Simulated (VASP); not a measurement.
# TbAg2C2 in VASP: density of states with LDA

Aim: the density of states of TbAg2C2 with LDA.

Everything below comes from runs of VASP 6.6.1. Logs are shortened: lines on timing, memory, paths and dates and some standing lists are left out, and cuts for length are marked.

**1. Starting point**

The cell holds a slab with vacuum, 5 atoms: a = 5.738 Å, b = 4.095 Å, c = 19.387 Å, α = 90.00°, β = 90.00°, γ = 68.83°.

The cell was built by a generator and needn't be a form met in nature.

**2. Density of states, LDA**

The input, POSCAR:

```
TbAg2C2
1.0
   -5.7382310000      0.0000000000      0.0000000000
   -1.4789000000      3.8189550000      0.0000000000
    0.0000000000      0.0000000000    -19.3869993400
C Ag Tb
2 2 1
Direct
    0.6471220000      0.7148950000      0.5572261800
    0.0794510000      0.4374200000      0.4971862200
    0.2928950000      0.8316300000      0.4783596700
    0.5001980000      0.2316200000      0.5615618600
    0.7264730000      0.1901990000      0.4384381400
```

The input, INCAR.step1:

```
ALGO = Fast
DIPOL = 0.5 0.5 0.507
EDIFF = 1E-6
EFIELD = -0.034
ENCUT = 520
GGA = CA
IDIPOL = 3
ISIF = 2
ISMEAR = 0
LASPH = T
LCHARG = T
LDIPOL = T
LMAXMIX = 6
LREAL = F
LWAVE = F
NBANDS = 32
NELM = 100
PREC = Accurate
SIGMA = 0.2071
```

The input, KPOINTS.step1:

```
k-points
0
Gamma
  4 5 1
```

The input, INCAR.step2:

```
ALGO = Fast
DIPOL = 0.5 0.5 0.507
EDIFF = 1E-6
EFIELD = -0.034
ENCUT = 520
GGA = CA
ICHARG = 11
IDIPOL = 3
ISIF = 2
ISMEAR = 0
LASPH = T
LCHARG = F
LDIPOL = T
LMAXMIX = 6
LORBIT = 10
LREAL = F
LWAVE = F
NEDOS = 2001
NELM = 100
PREC = Accurate
SIGMA = 0.2071
```

The input, KPOINTS.step2:

```
k-points
0
Gamma
  6 8 1
```

Potentials or basis: VASP PAW PBE potentials, release 64 (C, Ag, Tb).

Started as:

```sh
> cat potpaw_PBE.64/C/POTCAR potpaw_PBE.64/Ag/POTCAR potpaw_PBE.64/Tb/POTCAR > POTCAR
> cp INCAR.step1 INCAR
> cp KPOINTS.step1 KPOINTS
> mpirun -np 1 vasp_std > vasp.out
> cp INCAR.step2 INCAR
> cp KPOINTS.step2 KPOINTS
> mpirun -np 1 vasp_std > vasp.out
```

OUTCAR:

```text
EDIFF = 1E-6
   ENCUT = 520
   GGA = CA
   ICHARG = 11
   ISIF = 2
   ISMEAR = 0
   LASPH = T
   LORBIT = 10
   LREAL = F
   NELM = 100
   PREC = Accurate

 ion  position               nearest neighbor table
   1  0.647  0.715  0.557-   4 1.98   4 2.42   3 2.45
   2  0.079  0.437  0.497-   3 2.37   3 2.38   4 2.57   5 2.81
   3  0.293  0.832  0.478-   2 2.37   2 2.38   1 2.45   4 2.82   4 2.85   5 2.99   5 3.14   5 3.40

   4  0.500  0.232  0.562-   1 1.98   1 2.42   2 2.57   5 2.69   3 2.82   3 2.85
   5  0.726  0.190  0.438-   4 2.69   2 2.81   3 2.99   3 3.14   3 3.40

  LATTYP: Found a simple monoclinic cell.
 ALAT       =     4.0953098176
 B/A-ratio  =     4.7339518140
 C/A-ratio  =     1.3968887175
 COS(beta)  =    -0.3536490695

  Lattice vectors:

 A1 = (  -1.4789000000,   3.8189550000,   0.0000000000)
 A2 = (   0.0000000000,   0.0000000000, -19.3869993400)
 A3 = (  -4.2593310000,  -3.8189550000,   0.0000000000)

Analysis of symmetry for initial positions (statically):
=====================================================================
 Subroutine PRICEL returns:
 Original cell was already a primitive cell.

 Routine SETGRP: Setting up the symmetry group for a
 simple monoclinic supercell.

 Subroutine GETGRP returns: Found  1 space group operations
 (whereof  1 operations were pure point group operations)
 out of a pool of  4 trial point group operations.

The static configuration has the point symmetry C_1 .

Analysis of symmetry for dynamics (positions and initial velocities):
=====================================================================
 An external electric field (EFIELD) may reduce the allowed symmetry operations
 Subroutine PRICEL returns:
 Original cell was already a primitive cell.

 Routine SETGRP: Setting up the symmetry group for a
 simple monoclinic supercell.

 Subroutine GETGRP returns: Found  1 space group operations
 (whereof  1 operations were pure point group operations)
 out of a pool of  4 trial point group operations.

The dynamic configuration has the point symmetry C_1 .

 Subroutine INISYM returns: Found  1 space group operations
 (whereof  1 operations are pure point group operations),
 and found     1 'primitive' translations

----------------------------------------------------------------------------------------

                                     Primitive cell

  volume of cell :     424.8476

  direct lattice vectors                    reciprocal lattice vectors
[... 115 lines left out ...]
  Fermi-wavevector in a.u.,A,eV,Ry     =   0.796885  1.505895  8.640055  0.635026
  Thomas-Fermi vector in A             =   1.903495
   LORBIT       =     10    0 simple, 1 ext, 2 COOP (PROOUT), +10 PAW based schemes
   GGA     = CA    functional components
   LHFCALC =     F    Hartree Fock is set to
   AEXX    =    0.0000 exact exchange contribution
   IVDW    =     0    specifies the selected vdW correction
   LEPSILON=     F    determine dielectric tensor
   LRPA    =     F    only Hartree local field effects (RPA)
 non-spin polarized calculation
 RMM-DIIS sequential band-by-band and
 Gauss-broadening in eV      SIGMA  =   0.21
  energy-cutoff  :      520.00
  volume of cell :      424.85
 maximum number of plane-waves:     11490
 NGX is ok and might be reduce to    48

 number of electron      49.0000003 magnetization

 dipolmoment           0.000000      0.000000     -0.300943 electrons x Angstroem

 Free energy of the ion-electron system (eV)
  ---------------------------------------------------
  ext. energy  EPLUGINS =         0.00000000
  ---------------------------------------------------
  free energy    TOTEN  =       -22.54513471 eV

  energy without entropy =      -21.76861692  energy(sigma->0) =      -22.15687582

 E-fermi :  -2.2994     XC(G=0):  -3.2288

 val. band max:       -2.3012057037   @ k =  -0.3333   0.3750   0.0000
 cond. band min:      -2.2976462403   @ k =   0.1667   0.1250   0.0000
 fundamental gap:      0.0035594634
 Fermi energy:        -2.2993643037

 k-point     1 :       0.0000    0.0000    0.0000
  band No.  band energies     occupation
      1     -45.9259      2.00000
      2     -23.4142      2.00000
      3     -23.2293      2.00000
      4     -23.1564      2.00000
      5     -12.6270      2.00000
      6     -11.3028      2.00000
[... 757 lines left out ...]
     28      -2.1878      0.44604
     29      -1.2868      0.00000

 [... further k-points ...]

------------------------ aborting loop because EDIFF is reached ----------------------------------------

 vacuum level on the upper side and lower side of the slab       (xc-potential included)         1.522        -1.535

  FORCE on cell =-STRESS in cart. coord.  units (eV):
  Direction    XX          YY          ZZ          XY          YZ          ZX
  --------------------------------------------------------------------------------------
  -------------------------------------------------------------------------------------
  Total      -11.8668199     -8.8399645     -4.3831278      1.3478182      0.2448377     -1.5853611
  in kB      -44.7519300    -33.3371093    -16.5295699      5.0828667      0.9233275     -5.9786842
  external PRESSURE =     -31.5395364 kB  Pullay stress =       0.0000000 kB

 VOLUME and BASIS-vectors are now :
 -----------------------------------------------------------------------------
  energy-cutoff  :      520.00
  volume of cell :      424.85
      direct lattice vectors                 reciprocal lattice vectors
    -5.738231000  0.000000000  0.000000000    -0.174269736 -0.067486397  0.000000000
    -1.478900000  3.818955000  0.000000000     0.000000000  0.261851737  0.000000000
     0.000000000  0.000000000-19.386999340     0.000000000  0.000000000 -0.051580958

 POSITION                                       TOTAL-FORCE (eV/Angst)
 -----------------------------------------------------------------------------------
     -4.77059      2.73015    -10.80294         0.308141     -1.799929      1.752889
     -1.10281      1.67049     -9.63895         0.153306      0.190486      0.946467
     -2.91060      3.17596     -9.27396         0.620569      0.391085     -1.094831
     -3.21279      0.88455    -10.88700         0.164703      1.422224     -0.277356
     -4.44996      0.72636     -8.50000        -1.246718     -0.203867     -1.327170
 -----------------------------------------------------------------------------------
    total drift:                               -0.004833     -0.014494      0.023821

  FREE ENERGIE OF THE ION-ELECTRON SYSTEM (eV)
  ---------------------------------------------------
  free  energy   TOTEN  =       -22.5451347138 eV

  energy  without entropy=      -21.7686169224  energy(sigma->0) =      -22.15687582

 vacuum level on the upper side and lower side of the slab         3.296         0.170

 total charge

# of ion       s       p       d       f       tot
--------------------------------------------------
    1        0.928   1.143   0.000   0.000   2.072
    2        0.927   1.097   0.000   0.000   2.024
    3        0.460   0.327   9.060   0.000   9.848
    4        0.499   0.364   9.073   0.000   9.937
    5        2.035   5.582   0.264   8.589  16.470
--------------------------------------------------
tot          4.850   8.514  18.397   8.589  40.350
```

OUTCAR.step1:

```text
EDIFF = 1E-6
   ENCUT = 520
   GGA = CA
   ISIF = 2
   ISMEAR = 0
   LASPH = T
   LREAL = F
[... 615 lines left out ...]
     -3.21279      0.88455    -10.88700         0.154495      1.425853     -0.304634
     -4.44996      0.72636     -8.50000        -1.260194     -0.198415     -1.369363
 -----------------------------------------------------------------------------------
    total drift:                                0.000016      0.000873     -0.004466

  FREE ENERGIE OF THE ION-ELECTRON SYSTEM (eV)
  ---------------------------------------------------
  free  energy   TOTEN  =       -22.5421223277 eV

  energy  without entropy=      -21.7600335188  energy(sigma->0) =      -22.15107792

 vacuum level on the upper side and lower side of the slab         3.296         0.170
```

OSZICAR.step1:

```text
N       E                     dE             d eps       ncg     rms          rms(c)
DAV:   1     0.429353202615E+03    0.42935E+03   -0.17252E+04   912   0.315E+03
DAV:   2     0.581394250605E+02   -0.37121E+03   -0.35383E+03  1128   0.774E+02
DAV:   3    -0.174873525017E+02   -0.75627E+02   -0.71653E+02  1104   0.173E+02
DAV:   4    -0.252676259278E+02   -0.77803E+01   -0.74232E+01  1200   0.489E+01
[... 50 lines left out ...]
RMM:  55    -0.225421123677E+02   -0.64177E-05   -0.23307E-05   928   0.399E-02    0.346E-02
RMM:  56    -0.225421181863E+02   -0.58187E-05   -0.15361E-05   865   0.358E-02    0.499E-02
RMM:  57    -0.225421205760E+02   -0.23897E-05   -0.11665E-05   836   0.317E-02    0.382E-02
RMM:  58    -0.225421216679E+02   -0.10919E-05   -0.90446E-06   811   0.281E-02    0.322E-02
RMM:  59    -0.225421223277E+02   -0.65978E-06   -0.64828E-06   738   0.256E-02
   1 F= -.22542122E+02 E0= -.22151078E+02  d E =-.782089E+00
```

It took 74 min on 1 thread of Intel Xeon Platinum 8259CL at 2.50GHz (Skylake/Cascade Lake), shared host; peak memory 0.57 GiB.

What came out:

- Valence electrons inside the program's atomic spheres: C 2.07, 2.02; Ag 9.85, 9.94; Tb 16.47

Levels at points of the mesh, in eV from the Fermi level:
```
           k point  band 22  band 23  band 24  band 25  band 26  band 27  band 28  band 29
(0.00, 0.00, 0.00)    -0.07    -0.05    -0.04    -0.03    -0.02     0.08     0.54     0.70
(0.50, 0.00, 0.00)    -0.08    -0.06    -0.05    -0.04     0.04     0.49     0.81     1.07
(0.00, 0.50, 0.00)    -0.08    -0.06    -0.06    -0.04    -0.04     0.00     0.21     1.08
(0.50, 0.50, 0.00)    -0.07    -0.06    -0.04    -0.04    -0.03     0.02     0.17     0.99
```

States per cell in windows of 1 eV (zero at the Fermi level; states under -8 eV left out):
| from (eV) | total | Tb5_f | Ag3_d | Ag4_d | C1_p | C2_p | Tb5_d |
| --- | --- | --- | --- | --- | --- | --- | --- |
| -8.0 | 0.00 | 0.00 | 0.00 | 0.00 | 0.00 | 0.00 | 0.00 |
| -7.0 | 0.14 | 0.00 | 0.02 | 0.08 | 0.01 | 0.00 | 0.00 |
| -6.0 | 6.37 | 0.01 | 1.59 | 3.37 | 0.20 | 0.07 | 0.02 |
| -5.0 | 11.20 | 0.02 | 5.35 | 4.08 | 0.09 | 0.11 | 0.05 |
| -4.0 | 2.31 | 0.00 | 1.37 | 0.60 | 0.01 | 0.01 | 0.00 |
| -3.0 | 2.27 | 0.01 | 0.20 | 0.20 | 0.16 | 0.20 | 0.03 |
| -2.0 | 2.47 | 0.05 | 0.17 | 0.17 | 0.20 | 0.26 | 0.04 |
| -1.0 | 11.69 | 8.02 | 0.19 | 0.24 | 0.43 | 0.42 | 0.10 |
| 0.0 | 8.33 | 5.48 | 0.13 | 0.16 | 0.31 | 0.28 | 0.13 |
| 1.0 | 1.20 | 0.02 | 0.03 | 0.04 | 0.11 | 0.08 | 0.09 |
| 2.0 | 0.01 | 0.00 | 0.00 | 0.00 | 0.00 | 0.00 | 0.00 |
| 3.0 | 0.00 | 0.00 | 0.00 | 0.00 | 0.00 | 0.00 | 0.00 |

Caveat: the PAW data sets were made with another functional, which shifts forces and pressure a little; without U or exact exchange the f levels are misplaced, which can close gaps and shift moments and volumes.
